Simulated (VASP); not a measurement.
OSZICAR of a VASP run on CaF₂ (fluorite):

OSZICAR:
```
       N       E                     dE             d eps       ncg     rms          rms(c)
DAV:   1     0.228991404771E+03    0.22899E+03   -0.14145E+04   512   0.154E+03
DAV:   2    -0.417404273927E+01   -0.23317E+03   -0.23017E+03   672   0.396E+02
DAV:   3    -0.137043001501E+02   -0.95303E+01   -0.95257E+01   512   0.901E+01
DAV:   4    -0.140922705466E+02   -0.38797E+00   -0.38785E+00   920   0.140E+01
DAV:   5    -0.140960222330E+02   -0.37517E-02   -0.37517E-02   512   0.143E+00    0.921E+00
DAV:   6    -0.121649529465E+02    0.19311E+01   -0.10574E+01   520   0.226E+01    0.304E+00
DAV:   7    -0.121237128058E+02    0.41240E-01   -0.26998E-01   656   0.461E+00    0.162E+00
DAV:   8    -0.120715778032E+02    0.52135E-01   -0.54942E-02   608   0.241E+00    0.192E-01
DAV:   9    -0.120689838425E+02    0.25940E-02   -0.55574E-03   576   0.580E-01    0.830E-02
DAV:  10    -0.120685239904E+02    0.45985E-03   -0.10318E-03   664   0.245E-01    0.237E-02
DAV:  11    -0.120685039701E+02    0.20020E-04   -0.14165E-04   688   0.821E-02    0.252E-02
DAV:  12    -0.120684905685E+02    0.13402E-04   -0.56025E-05   672   0.647E-02    0.143E-03
DAV:  13    -0.120684905476E+02    0.20960E-07   -0.18406E-06   552   0.138E-02
   1 F= -.12068491E+02 E0= -.12068491E+02  d E =-.120685E+02
       N       E                     dE             d eps       ncg     rms          rms(c)
DAV:   1    -0.134049299168E+02   -0.13364E+01   -0.30001E+01   608   0.569E+01    0.858E+00
DAV:   2    -0.122413560747E+02    0.11636E+01   -0.60591E+00   536   0.198E+01    0.212E+00
DAV:   3    -0.121340055589E+02    0.10735E+00   -0.20507E-01   760   0.597E+00    0.100E+00
DAV:   4    -0.121141590759E+02    0.19846E-01   -0.16195E-01   840   0.330E+00    0.385E-01
DAV:   5    -0.121144307784E+02   -0.27170E-03   -0.27728E-03   576   0.596E-01    0.303E-01
DAV:   6    -0.121165138340E+02   -0.20831E-02   -0.41020E-03   840   0.576E-01    0.336E-02
DAV:   7    -0.121164870945E+02    0.26739E-04   -0.77421E-05   848   0.815E-02    0.170E-02
DAV:   8    -0.121164961432E+02   -0.90487E-05   -0.10600E-05   768   0.390E-02    0.317E-03
DAV:   9    -0.121164962020E+02   -0.58795E-07   -0.40938E-07   288   0.697E-03
   2 F= -.12116496E+02 E0= -.12116496E+02  d E =-.480057E-01
       N       E                     dE             d eps       ncg     rms          rms(c)
DAV:   1    -0.121535814905E+02   -0.37085E-01   -0.80122E-01   608   0.920E+00    0.144E+00
DAV:   2    -0.121214694566E+02    0.32112E-01   -0.17748E-01   512   0.337E+00    0.349E-01
DAV:   3    -0.121186193784E+02    0.28501E-02   -0.61816E-03   744   0.985E-01    0.165E-01
DAV:   4    -0.121181392872E+02    0.48009E-03   -0.40960E-03   816   0.525E-01    0.601E-02
DAV:   5    -0.121181499196E+02   -0.10632E-04   -0.70350E-05   568   0.917E-02    0.480E-02
DAV:   6    -0.121182132066E+02   -0.63287E-04   -0.10895E-04   824   0.871E-02    0.722E-03
DAV:   7    -0.121182121014E+02    0.11052E-05   -0.20776E-06   576   0.167E-02    0.386E-03
DAV:   8    -0.121182123244E+02   -0.22299E-06   -0.71866E-07   344   0.981E-03
   3 F= -.12118212E+02 E0= -.12118212E+02  d E =-.497218E-01
```

Question: Which electronic solver shows in the log?

Answer: It is blocked Davidson (ALGO = Normal, or the opening steps of other solvers). The INCAR had ALGO = Normal.

Question: Can the final energy be trusted as converged?

Answer: The run converged. It stopped with EDIFF = 1E-6, NELM = 100, NSW = 60 and EDIFFG = -0.02 after 3 ionic steps (vdW-DF2, plane waves, VASP's PBE PAW potentials (set 64)). Energy and stress use the plane-wave basis of the starting cell.

The compound is CaF2 in the fluorite structure. This run relaxes it. Symmetry was kept, so distortions that lower it aren't found.
